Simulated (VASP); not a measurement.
Level of theory: PBE GGA, VASP's PBE PAW potentials (set 64) (plane waves; VASP 6.6.1).

VASP ran on this input.

**INCAR**
```
PREC = Accurate
NELM = 100   ! most electronic steps
LASPH = T   ! aspherical one-centre terms
ISIF = 3
IBRION = 2   ! conjugate gradients
ALGO = Normal   ! blocked Davidson
GGA = PE   ! PBE
SYSTEM = Ga7InAs8
LMAXMIX = 4   ! l cut-off of mixed one-centre charges
ENCUT = 400
EDIFF = 1E-6   ! SCF stop (eV)
LREAL = Auto
NSW = 60
ISMEAR = 1
SIGMA = 0.1   ! width (eV)
LWAVE = F
EDIFFG = -0.02   ! ionic stop
LCHARG = F
```

### KPOINTS
```
Automatic mesh
0
G
4 4 4
0 0 0
```

POSCAR:
```
Ga7InAs8
1
    0.0000000000     5.8069981455     5.8069981455
    5.8069981455     0.0000000000     5.8069981455
    5.8069981455     5.8069981455     0.0000000000
Ga As In
7 8 1
Direct
  0.9998922149   0.0001077851   0.9998922149
  0.9998922149   0.0001077851   0.5001077851
  0.0000000000   0.5000000000   0.0000000000
  0.9998922149   0.4998922149   0.5001077851
  0.5001077851   0.0001077851   0.9998922149
  0.5001077851   0.4998922149   0.9998922149
  0.5001077851   0.4998922149   0.5001077851
  0.1249988705   0.1250033884   0.1249988705
  0.1104592357   0.1298469214   0.6298469214
  0.1249988705   0.6249988705   0.1249988705
  0.1249988705   0.6249988705   0.6250033884
  0.6298469214   0.1298469214   0.1104592357
  0.6298469214   0.1298469214   0.6298469214
  0.6250033884   0.6249988705   0.1249988705
  0.6298469214   0.6104592357   0.6298469214
  0.5000000000   0.0000000000   0.5000000000
```

POTCAR, in this order: Ga_d As In_d (PBE.64 set). Program: vasp_std.

Output

### OSZICAR
```
       N       E                     dE             d eps       ncg     rms          rms(c)
DAV:   1     0.138543158335E+04    0.13854E+04   -0.53464E+04  1454   0.195E+03
DAV:   2     0.214926909706E+03   -0.11705E+04   -0.11337E+04  1472   0.568E+02
DAV:   3    -0.431673262848E+02   -0.25809E+03   -0.24324E+03  1648   0.197E+02
DAV:   4    -0.653371034403E+02   -0.22170E+02   -0.21740E+02  1680   0.560E+01
DAV:   5    -0.666968780056E+02   -0.13598E+01   -0.13503E+01  1808   0.148E+01    0.948E+00
DAV:   6    -0.655200356438E+02    0.11768E+01   -0.26056E+00  1904   0.118E+01    0.489E+00
DAV:   7    -0.654044608481E+02    0.11557E+00   -0.12764E+00  1752   0.338E+00    0.148E+00
DAV:   8    -0.654149463529E+02   -0.10486E-01   -0.23076E-01  1686   0.350E+00    0.474E-01
DAV:   9    -0.654161897690E+02   -0.12434E-02   -0.24496E-02  1624   0.140E+00    0.428E-01
DAV:  10    -0.654175852345E+02   -0.13955E-02   -0.52262E-03  1698   0.112E+00    0.213E-01
DAV:  11    -0.654180961252E+02   -0.51089E-03   -0.23009E-03  1552   0.461E-01    0.685E-02
DAV:  12    -0.654181420073E+02   -0.45882E-04   -0.82460E-04  2192   0.168E-01    0.405E-02
DAV:  13    -0.654181672933E+02   -0.25286E-04   -0.11731E-04  1544   0.524E-02    0.213E-02
DAV:  14    -0.654181721674E+02   -0.48741E-05   -0.15101E-05  1780   0.768E-02    0.657E-03
DAV:  15    -0.654181734823E+02   -0.13149E-05   -0.60039E-06  1552   0.353E-02    0.219E-03
DAV:  16    -0.654181738051E+02   -0.32284E-06   -0.27685E-06  1084   0.169E-02
   1 F= -.65418174E+02 E0= -.65418015E+02  d E =-.654182E+02
       N       E                     dE             d eps       ncg     rms          rms(c)
DAV:   1    -0.654207198143E+02   -0.25463E-02   -0.61484E-02  1916   0.180E+00    0.311E-01
DAV:   2    -0.654189244114E+02    0.17954E-02   -0.82771E-03  1736   0.774E-01    0.135E-01
DAV:   3    -0.654184562839E+02    0.46813E-03   -0.12625E-03  2018   0.261E-01    0.442E-02
DAV:   4    -0.654184369253E+02    0.19359E-04   -0.23391E-04  1474   0.118E-01    0.269E-02
DAV:   5    -0.654184284428E+02    0.84825E-05   -0.30346E-05  1904   0.705E-02    0.914E-03
DAV:   6    -0.654184285004E+02   -0.57553E-07   -0.84695E-06  1278   0.376E-02
   2 F= -.65418429E+02 E0= -.65418242E+02  d E =-.254695E-03
```

**OUTCAR**
```
------------------------ aborting loop because EDIFF is reached ----------------------------------------
  FORCE on cell =-STRESS in cart. coord.  units (eV):
  Direction    XX          YY          ZZ          XY          YZ          ZX
  --------------------------------------------------------------------------------------
  Total        0.2131621      0.2131621      0.2131621      0.0000000      0.0000000      0.0000000
  in kB        0.8733319      0.8733319      0.8733319      0.0000000      0.0000000      0.0000000
  external PRESSURE =       0.8733319 kB  Pullay stress =       0.0000000 kB
  volume of cell :      391.06
      direct lattice vectors                 reciprocal lattice vectors
    -0.000000000  5.804129119  5.804129119    -0.086145568  0.086145568  0.086145568
     5.804129119 -0.000000000  5.804129119     0.086145568 -0.086145568  0.086145568
     5.804129119  5.804129119 -0.000000000     0.086145568  0.086145568 -0.086145568
 POSITION                                       TOTAL-FORCE (eV/Angst)
 -----------------------------------------------------------------------------------
      5.80413     11.60783      5.80413         0.000000      0.004140      0.000000
      2.90249      8.70619      5.80413        -0.004140      0.000000      0.000000
      8.70619      5.80413      2.90206         0.000000      0.000000      0.000000
      5.80413      8.70619      8.70577         0.000000      0.000000      0.004140
      5.80413      8.70619      2.90249         0.000000      0.000000     -0.004140
      8.70577      8.70619      5.80413         0.004140      0.000000      0.000000
      5.80413      5.80456      5.80413         0.000000     -0.004140      0.000000
      1.45105      1.45102      1.45105         0.000386     -0.000386      0.000386
      4.40844      4.29776      1.39569        -0.004096      0.004096      0.004096
      4.35308      1.45102      4.35308        -0.000386     -0.000386     -0.000386
      7.25518      4.35311      4.35308         0.000386      0.000386     -0.000386
      1.39569      4.29776      4.40844         0.004096      0.004096     -0.004096
      4.40844      7.31050      4.40844        -0.004096     -0.004096     -0.004096
      4.35308      4.35311      7.25518        -0.000386      0.000386      0.000386
      7.19982      7.31050      7.19982         0.004096     -0.004096      0.004096
      2.90206      5.80413      2.90206         0.000000      0.000000      0.000000
 -----------------------------------------------------------------------------------
    total drift:                                0.000023      0.000023      0.000023
  FREE ENERGIE OF THE ION-ELECTRON SYSTEM (eV)
  ---------------------------------------------------
  free  energy   TOTEN  =       -65.4184285004 eV

  energy  without entropy=      -65.4178703037  energy(sigma->0) =      -65.41824243

 reached required accuracy - stopping structural energy minimisation
```
(Selected blocks of OUTCAR.)

**CONTCAR**
```
Ga7InAs8
   1.00000000000000
    -0.0000000000000000    5.8041291190012885    5.8041291190012885
     5.8041291190012885   -0.0000000000000000    5.8041291190012885
     5.8041291190012885    5.8041291190012885   -0.0000000000000000
  Ga              As              In
     7     8     1
Direct
     0.9999630885118470    0.0000369114881529    0.9999630885118470
     0.9999630885118470    0.0000369114881529    0.5000369114881530
     0.0000000000000000    0.5000000000000000    1.0000000000000000
     0.9999630885118470    0.4999630885118471    0.5000369114881530
     0.5000369114881530    0.0000369114881529    0.9999630885118470
     0.5000369114881530    0.4999630885118471    0.9999630885118470
     0.5000369114881530    0.4999630885118471    0.5000369114881530
     0.1249987229038174    0.1250038311885530    0.1249987229038174
     0.1106983172722622    0.1297672275425810    0.6297672275425811
     0.1249987229038174    0.6249987229038174    0.1249987229038174
     0.1249987229038174    0.6249987229038174    0.6250038311885531
     0.6297672275425811    0.1297672275425810    0.1106983172722622
     0.6297672275425811    0.1297672275425810    0.6297672275425811
     0.6250038311885531    0.6249987229038174    0.1249987229038174
     0.6297672275425811    0.6106983172722622    0.6297672275425811
     0.5000000000000000    0.0000000000000000    0.5000000000000000
```
